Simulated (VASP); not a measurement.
# K3Ba (Fm-3m) in VASP: a series of runs

The runs below take K3Ba through single point, with r2SCAN.

All numbers are computed with VASP 6.6.1; they aren't measurements. Logs are shortened: lines on timing, memory, paths and dates and some standing lists are left out, and cuts for length are marked.

## Step 1: The cell of the first run

It takes space group Fm-3m (No. 225, cubic). Conventional cell: a = 10.524 Å, b = 10.524 Å, c = 10.524 Å, α = 90.00°, β = 90.00°, γ = 90.00°.

## Step 2: Single point, r2SCAN

POSCAR

```
K3Ba
1.0
    0.0000000000      5.2622157896      5.2622157896
    5.2622157896      0.0000000000      5.2622157896
    5.2622157896      5.2622157896      0.0000000000
Ba K
1 3
Direct
    0.0000000000      0.0000000000      0.0000000000
    0.5000000000      0.5000000000      0.5000000000
    0.2500000000      0.2500000000      0.2500000000
    0.7500000000      0.7500000000      0.7500000000
```

INCAR.step1

```
ALGO = Normal
EDIFF = 1E-4
ENCUT = 520
GGA = PE
ISMEAR = -1
LASPH = True
LCHARG = False
LREAL = False
LWAVE = True
NBANDS = 26
NELM = 100
PREC = Accurate
SIGMA = 0.1
```

INCAR.step2

```
ALGO = Normal
EDIFF = 1E-7
ENCUT = 520
ISIF = 2
ISMEAR = -1
ISTART = 1
LASPH = True
LCHARG = True
LELF = True
LMIXTAU = True
LREAL = False
LVHAR = True
LWAVE = False
METAGGA = R2SCAN
NBANDS = 26
NELM = 100
PREC = Accurate
SIGMA = 0.1
```

KPOINTS

```
k-points
0
Gamma
  4 4 4
```

Potentials or basis: VASP PAW PBE potentials, release 64 (Ba_sv, K_sv).

Command:

```bash
> cat potpaw_PBE.64/Ba_sv/POTCAR potpaw_PBE.64/K_sv/POTCAR > POTCAR
> cp INCAR.step1 INCAR
> mpirun -np 1 vasp_std > vasp.out
> cp INCAR.step2 INCAR
> mpirun -np 1 vasp_std > vasp.out
```

OUTCAR:

```text
EDIFF = 1E-7
   ENCUT = 520
   ISIF = 2
   ISMEAR = -1
   ISTART = 1
   LASPH = True
   LREAL = False
   METAGGA = R2SCAN
   NELM = 100
   PREC = Accurate

 ion  position               nearest neighbor table
   1  0.000  0.000  0.000-
   2  0.500  0.500  0.500-
   3  0.250  0.250  0.250-
   4  0.750  0.750  0.750-

  LATTYP: Found a face centered cubic cell.
 ALAT       =    10.5244315792

  Lattice vectors:

 A1 = (   0.0000000000,   5.2622157896,   5.2622157896)
 A2 = (   5.2622157896,   0.0000000000,   5.2622157896)
 A3 = (   5.2622157896,   5.2622157896,   0.0000000000)

Analysis of symmetry for initial positions (statically):
=====================================================================
 Subroutine PRICEL returns:
 Original cell was already a primitive cell.

 Routine SETGRP: Setting up the symmetry group for a
 face centered cubic supercell.

 Subroutine GETGRP returns: Found 48 space group operations
 (whereof 48 operations were pure point group operations)
 out of a pool of 48 trial point group operations.

The static configuration has the point symmetry O_h .

Analysis of symmetry for dynamics (positions and initial velocities):
=====================================================================
 Subroutine PRICEL returns:
 Original cell was already a primitive cell.

 Routine SETGRP: Setting up the symmetry group for a
 face centered cubic supercell.

 Subroutine GETGRP returns: Found 48 space group operations
 (whereof 48 operations were pure point group operations)
 out of a pool of 48 trial point group operations.

The dynamic configuration has the point symmetry O_h .

 Subroutine INISYM returns: Found 48 space group operations
 (whereof 48 operations are pure point group operations),
 and found     1 'primitive' translations

----------------------------------------------------------------------------------------

                                     Primitive cell

  volume of cell :     291.4311

[... 65 lines left out ...]
 SYSTEM =  unknown system
   PREC   = accura    normal or accurate (medium, high low for compatibility)
   ISTART =      1    job   : 0-new  1-cont  2-samecut
   ICHARG =      0    charge: 1-file 2-atom 10-const
   ISPIN  =      1    spin polarized calculation?
   LNONCOLLINEAR =      F non collinear calculations
   LSORBIT =      F    spin-orbit coupling
   LASPH  =      T    aspherical Exc in radial PAW
   ENCUT  =  520.0 eV  38.22 Ry    6.18 a.u.  13.84 13.84 13.84*2*pi/ulx,y,z
   NELM   =    100;   NELMIN=  2; NELMDL=  0     # of ELM steps
   EDIFF  = 0.1E-06   stopping-criterion for ELM
   LREAL  =      F    real-space projection
   EDIFFG = 0.1E-05   stopping-criterion for IOM
   NSW    =      0    number of steps for IOM
   IBRION =     -1    ionic relax: 0-MD 1-quasi-New 2-CG
   NFREE  =      0    steps in history (QN), initial steepest desc. (CG)
   ISIF   =      2    stress and relaxation
   ISYM   =      2    0-nonsym 1-usesym 2-fastsym
   POTIM  = 0.5000    time-step for ionic-motion
   TEBEG  =    0.0;   TEEND  =   0.0 temperature during run
   PSTRESS=    0.0 pullay stress
   NELECT =      37.0000    total number of electrons
   NUPDOWN=      -1.0000    fix difference up-down
   EMIN   =  10.00;   EMAX   =-10.00  energy-range for DOS
   EFERMI =   0.00;   METHOD = LEGACY
   ISMEAR =    -1;   SIGMA  =   0.10  broadening in eV -4-tet -1-fermi 0-gaus
   EFERMI_NEDOS =   21; number of points for ismear=-14 and -15
   IALGO  =     38    algorithm
   IMIX   =      4    mixing-type and parameters
     AMIX     =   0.40;   BMIX     =  1.00
     AMIX_MAG =   1.60;   BMIX_MAG =  1.00
  volume/ion in A,a.u.               =      72.86       491.67
  Fermi-wavevector in a.u.,A,eV,Ry     =   0.822805  1.554875  9.211247  0.677008
  Thomas-Fermi vector in A             =   1.934204
   LORBIT       =      0    0 simple, 1 ext, 2 COOP (PROOUT), +10 PAW based schemes
   METAGGA = R2SCAN    functional components
   LHFCALC =     F    Hartree Fock is set to
   AEXX    =    0.0000 exact exchange contribution
   IVDW    =     0    specifies the selected vdW correction
   LEPSILON=     F    determine dielectric tensor
   LRPA    =     F    only Hartree local field effects (RPA)
 non-spin polarized calculation
  energy-cutoff  :      520.00
  volume of cell :      291.43
 maximum number of plane-waves:      7884
   NGX = 27   NGY = 27   NGZ = 27

 number of electron      37.0000004 magnetization

 Free energy of the ion-electron system (eV)
  ---------------------------------------------------
  ext. energy  EPLUGINS =         0.00000000
  ---------------------------------------------------
  free energy    TOTEN  =       -44.05316520 eV

  energy without entropy =      -43.91519844  energy(sigma->0) =      -43.98418182

 E-fermi :   0.2559     XC(G=0):  -6.3338

 val. band max:        0.2371195794   @ k =   0.2500   0.0000   0.0000
 cond. band min:       0.3726353475   @ k =   0.5000   0.5000   0.0000
 fundamental gap:      0.1355157681
 Fermi energy:         0.2558767862

 k-point     1 :       0.0000    0.0000    0.0000
  band No.  band energies     occupation
      1     -33.0334      2.00000
      2     -33.0321      2.00000
      3     -33.0153      2.00000
      4     -30.8489      2.00000
      5     -15.7558      2.00000
      6     -15.7558      2.00000
[... 221 lines left out ...]
     25       1.7707      0.00000
     26       3.2529      0.00000

------------------------ aborting loop because EDIFF is reached ----------------------------------------

  FORCE on cell =-STRESS in cart. coord.  units (eV):
  Direction    XX          YY          ZZ          XY          YZ          ZX
  --------------------------------------------------------------------------------------
  -------------------------------------------------------------------------------------
  Total        0.1896454      0.1896454      0.1896454     -0.0000000     -0.0000000      0.0000000
  in kB        1.0425979      1.0425979      1.0425979     -0.0000000     -0.0000000      0.0000000
  external PRESSURE =       1.0425979 kB  Pullay stress =       0.0000000 kB

 VOLUME and BASIS-vectors are now :
 -----------------------------------------------------------------------------
  energy-cutoff  :      520.00
  volume of cell :      291.43
      direct lattice vectors                 reciprocal lattice vectors
     0.000000000  5.262215790  5.262215790    -0.095017008  0.095017008  0.095017008
     5.262215790  0.000000000  5.262215790     0.095017008 -0.095017008  0.095017008
     5.262215790  5.262215790  0.000000000     0.095017008  0.095017008 -0.095017008

 POSITION                                       TOTAL-FORCE (eV/Angst)
 -----------------------------------------------------------------------------------
      0.00000      0.00000      0.00000        -0.000000      0.000000      0.000000
      5.26222      5.26222      5.26222        -0.000000      0.000000      0.000000
      2.63111      2.63111      2.63111         0.000000      0.000000      0.000000
      7.89332      7.89332      7.89332        -0.000000     -0.000000     -0.000000
 -----------------------------------------------------------------------------------
    total drift:                                0.000000      0.000000      0.000000

  FREE ENERGIE OF THE ION-ELECTRON SYSTEM (eV)
  ---------------------------------------------------
  free  energy   TOTEN  =       -44.0531651984 eV

  energy  without entropy=      -43.9151984417  energy(sigma->0) =      -43.98418182
```

OUTCAR.step1:

```text
EDIFF = 1E-4
   ENCUT = 520
   GGA = PE
   ISMEAR = -1
   LASPH = True
   LREAL = False
[... 439 lines left out ...]
      5.26222      5.26222      5.26222         0.000000      0.000000      0.000000
      2.63111      2.63111      2.63111        -0.000000     -0.000000     -0.000000
      7.89332      7.89332      7.89332         0.000000      0.000000     -0.000000
 -----------------------------------------------------------------------------------
    total drift:                                0.000000      0.000000      0.000000

  FREE ENERGIE OF THE ION-ELECTRON SYSTEM (eV)
  ---------------------------------------------------
  free  energy   TOTEN  =        -4.6587724325 eV

  energy  without entropy=       -4.4999953130  energy(sigma->0) =       -4.57938387
```

Run time: 11 min. Hardware: 1 thread of Intel Xeon 8259CL, shared host; peak memory 0.5 GiB.

What came out:

```
Free energy            : -44.0532 eV
Pressure               : 0.1 GPa
Band gap on the k mesh : zero (an odd number of electrons rules out a gap without spin polarisation)
```

Levels at points of the mesh, in eV from the Fermi level:
```
           k point  band 15  band 16  band 17  band 18  band 19  band 20  band 21  band 22
(0.00, 0.00, 0.00)   -15.80   -15.80    -2.47     0.55     0.55     0.55     0.70     0.70
(0.50, 0.00, 0.00)   -15.79   -15.79    -1.39    -1.06     0.44     0.44     0.94     1.26
(0.50, 0.50, 0.00)   -15.79   -15.79    -1.02    -0.72    -0.09     0.12     0.67     0.67
```

Caveat: the PAW data sets were made with another functional, which shifts forces and pressure a little; spin-orbit coupling is left out, which moves the levels of the heavy elements.

## Step 3: Single point, r2SCAN

This run uses another cell than the first one, of 74.34 Å³/atom.

POSCAR

```
K3Ba
1.0
    0.0000000000      5.2977723803      5.2977723803
    5.2977723803      0.0000000000      5.2977723803
    5.2977723803      5.2977723803      0.0000000000
Ba K
1 3
Direct
    0.0000000000      0.0000000000      0.0000000000
    0.5000000000      0.5000000000      0.5000000000
    0.2500000000      0.2500000000      0.2500000000
    0.7500000000      0.7500000000      0.7500000000
```

INCAR.step1

```
  ALGO = Normal
  EDIFF = 1E-4
  ENCUT = 520
  GGA = PE
  ISMEAR = -1
  LASPH = True
  LCHARG = False
  LREAL = False
  LWAVE = True
  NBANDS = 26
  NELM = 60
  PREC = Accurate
  SIGMA = 0.1
```

INCAR.step2

```
  ALGO = Normal
  EDIFF = 1E-7
  ENCUT = 520
  ISIF = 2
  ISMEAR = -1
  ISTART = 1
  LASPH = True
  LCHARG = False
  LMIXTAU = True
  LREAL = False
  LWAVE = False
  METAGGA = R2SCAN
  NBANDS = 26
  NELM = 60
  PREC = Accurate
  SIGMA = 0.1
```

KPOINTS is that of step 2.

Potentials or basis: VASP PAW PBE potentials, release 64 (Ba_sv, K_sv).

Command:

```bash
> cat potpaw_PBE.64/Ba_sv/POTCAR potpaw_PBE.64/K_sv/POTCAR > POTCAR
> cp INCAR.step1 INCAR
> mpirun -np 1 vasp_std > vasp.out
> cp INCAR.step2 INCAR
> mpirun -np 1 vasp_std > vasp.out
```

Wall time 9.4 min (1 thread of Intel Xeon 8259CL, shared host); peak memory 0.5 GiB.

It converged, with:

```yaml
Free_energy: -44.0560 eV
Pressure: 0.0 GPa
Band_gap_on_the_k_mesh: zero (an odd number of electrons rules out a gap without spin polarisation)
```

Levels at points of the mesh, in eV from the Fermi level:
```csv
k point,band 16,band 17,band 18,band 19,band 20,band 21
"(0.00, 0.00, 0.00)",-15.82,-2.45,0.55,0.55,0.55,0.71
"(0.50, 0.00, 0.00)",-15.82,-1.39,-1.05,0.44,0.44,0.93
"(0.50, 0.50, 0.00)",-15.82,-1.02,-0.72,-0.08,0.12,0.65
```

Caveat: the PAW data sets were made with another functional, which shifts forces and pressure a little; spin-orbit coupling is left out, which moves the levels of the heavy elements.

(Part 1 of 2 ends here.)

The gap in the log of VASP goes by the Fermi energy; the results here count the filled bands.